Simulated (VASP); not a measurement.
All values below come from PBE GGA, VASP's PBE PAW potentials (set 64) (plane waves; VASP 6.6.1).

VASP input:

File KPOINTS:
```
Regular mesh
0
Gamma
  9 9 6
```

### INCAR
```
ALGO = Normal
EDIFF = 1E-6
ENCUT = 300
GGA = PE
ISIF = 2
ISMEAR = -1
LASPH = .TRUE.
LCHARG = .FALSE.
LMAXMIX = 6
LREAL = .FALSE.
LWAVE = .FALSE.
NELM = 100
PREC = Accurate
SIGMA = 0.1
SYSTEM = Te2Pt
```

File POSCAR:
```
Te2Pt
1
    3.9549250000     0.0000000000     0.0000000000
   -1.9774630000     3.4250670000     0.0000000000
    0.0000000000     0.0000000000     5.3538380000
Te Pt
2 1
Direct
  0.6666670000   0.3333330000   0.7508600000
  0.3333330000   0.6666670000   0.2491400000
  0.0000000000   0.0000000000   0.0000000000
```

POTCAR, in this order: Te Pt (PBE.64 set). Program: vasp_std.

At this cut-off the stress carries a Pulay error, which pulls relaxed volumes low. Unless said otherwise, spin-orbit coupling is left out, though it shifts the bands of the heavy elements here.

Q: What does the run give for the energy per atom (σ→0), pressure, band gap (on the k-mesh)?

A: 
```json
{
 "energy per atom (σ→0)": "-4465 meV/atom",
 "band gap (on the k-mesh)": "none (metal, semimetal or under 0.01 eV)",
 "pressure": "95.5 kbar"
}
```

OSZICAR:
```
...
DAV:   7    -0.134410336107E+02    0.85471E-01   -0.57855E-01  1909   0.777E+00    0.388E+00
DAV:   8    -0.134138587302E+02    0.27175E-01   -0.62457E-02  2014   0.246E+00    0.833E-01
DAV:   9    -0.134123183652E+02    0.15404E-02   -0.11726E-02  2182   0.997E-01    0.253E-01
DAV:  10    -0.134124631267E+02   -0.14476E-03   -0.12128E-03  2177   0.281E-01    0.113E-01
DAV:  11    -0.134124617070E+02    0.14197E-05   -0.93629E-05  2399   0.911E-02    0.634E-02
DAV:  12    -0.134124594316E+02    0.22754E-05   -0.98947E-06  2105   0.266E-02    0.350E-02
DAV:  13    -0.134124588349E+02    0.59671E-06   -0.84603E-06  2175   0.242E-02
   1 F= -.13412459E+02 E0= -.13393992E+02  d E =-.369339E-01
```

The structure comes from a computed database's Te2Pt entry; how it stands against other phases isn't given here. The cell was not relaxed at this level: it is the database's with the lattice scaled by 0.98, so its volume is 5.9 % smaller, and the pressure is that of a compressed cell.
